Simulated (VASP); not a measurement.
Energy against volume of Sn (diamond). Level of theory: r2SCAN+rVV10, VASP's PBE PAW potentials (set 64) (plane waves; VASP). Run with 520 eV cut-off, 10×10×10 Γ-centred mesh, first-order Methfessel-Paxton smearing of 0.10 eV, potentials Sn_d.

```tsv
V (Å³/atom)	E (eV/atom)
33.811	-24.33477
34.856	-24.34004
35.902	-24.33643
36.948	-24.32532
```

Task: Fit these four points and predict the energy of the run at 32.765 Å³/atom.

Result: A cubic in V^(−2/3), the third-order Birch-Murnaghan form, passes through the four points with V0 = 34.93 Å³/atom and B0 = 45 GPa, and gives -24.3190 eV/atom there. The run gave -24.3188 eV/atom, +0.2 meV/atom from the fit; all five points give B0 = 45 GPa.

The compound is Sn in the diamond structure, grey tin, stable below 13 °C. It was relaxed first.
